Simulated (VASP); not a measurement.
Method: PBE GGA, VASP's PBE PAW potentials (set 64) (plane waves; VASP).

VASP input:

**KPOINTS**
```
Regular mesh
0
Gamma
 13 13 13
```

POSCAR:
```
VN
2.9859710
  0.0000000000   0.7071066665   0.7071066665
  0.7071066665   0.0000000000   0.7071066665
  0.7071066665   0.7071066665   0.0000000000
V N
1 1
Direct
  0.0000000000   0.0000000000   0.0000000000
  0.5000000000   0.5000000000   0.5000000000
```

### INCAR
```
SYSTEM=VN
PREC=Accurate; ENCUT=350; LREAL=F
LASPH=T
EDIFF=1E-6; NELM=100; ALGO=Normal
LMAXMIX=4
ISMEAR=1; SIGMA=0.1
GGA=PE
ISIF=2
LWAVE=F; LCHARG=F
```

POTCAR, in this order: V_sv N (PBE.64 set). Program: vasp_std.

The run wrote:

### OSZICAR
```
       N       E                     dE             d eps       ncg     rms          rms(c)
DAV:   1     0.113116124816E+03    0.11312E+03   -0.80480E+03  2194   0.117E+03
DAV:   2    -0.187862836906E+02   -0.13190E+03   -0.12781E+03  2379   0.357E+02
DAV:   3    -0.244360734569E+02   -0.56498E+01   -0.55778E+01  2482   0.766E+01
DAV:   4    -0.245031555731E+02   -0.67082E-01   -0.67054E-01  2547   0.788E+00
DAV:   5    -0.245038422461E+02   -0.68667E-03   -0.68653E-03  2442   0.731E-01    0.260E+01
DAV:   6    -0.206172107639E+02    0.38866E+01   -0.34260E+01  2705   0.705E+01    0.109E+01
DAV:   7    -0.193942568166E+02    0.12230E+01   -0.10233E+01  2594   0.381E+01    0.833E+00
DAV:   8    -0.192251646087E+02    0.16909E+00   -0.90154E-01  2415   0.134E+01    0.137E+00
DAV:   9    -0.192094937910E+02    0.15671E-01   -0.47816E-02  2339   0.288E+00    0.407E-01
DAV:  10    -0.192079775129E+02    0.15163E-02   -0.44586E-03  2733   0.869E-01    0.342E-01
DAV:  11    -0.192075019727E+02    0.47554E-03   -0.47798E-03  2204   0.961E-01    0.205E-01
DAV:  12    -0.192073821351E+02    0.11984E-03   -0.25847E-04  2194   0.232E-01    0.936E-02
DAV:  13    -0.192073584140E+02    0.23721E-04   -0.11698E-04  2254   0.143E-01    0.323E-03
DAV:  14    -0.192073581905E+02    0.22353E-06   -0.15429E-06  1497   0.166E-02
   1 F= -.19207358E+02 E0= -.19207697E+02  d E =0.101721E-02
```

**OUTCAR**
```
------------------------ aborting loop because EDIFF is reached ----------------------------------------
  FORCE on cell =-STRESS in cart. coord.  units (eV):
  Direction    XX          YY          ZZ          XY          YZ          ZX
  --------------------------------------------------------------------------------------
  Total       -3.6218822     -3.6218822     -3.6218822      0.0000000      0.0000000      0.0000000
  in kB     -308.2501951   -308.2501951   -308.2501951      0.0000000      0.0000000      0.0000000
  external PRESSURE =    -308.2501951 kB  Pullay stress =       0.0000000 kB
  volume of cell :       18.83
      direct lattice vectors                 reciprocal lattice vectors
     0.000000000  2.111400000  2.111400000    -0.236809700  0.236809700  0.236809700
     2.111400000  0.000000000  2.111400000     0.236809700 -0.236809700  0.236809700
     2.111400000  2.111400000  0.000000000     0.236809700  0.236809700 -0.236809700
  FREE ENERGIE OF THE ION-ELECTRON SYSTEM (eV)
  ---------------------------------------------------
  free  energy   TOTEN  =       -19.2073581905 eV

  energy  without entropy=      -19.2083754027  energy(sigma->0) =      -19.20769726
```
(Selected blocks of OUTCAR.)

At this cut-off the stress carries a Pulay error, which pulls relaxed volumes low.

The compound is VN in the rock salt structure, which distorts at low temperature. The cell was not relaxed at this level. The run is one of a series of settings (ENCUT = 350 against the base run), some of them coarse on purpose. The run is not spin-polarised, so no magnetic state was tried. VASP warned that the highest band is occupied, so more bands are needed.
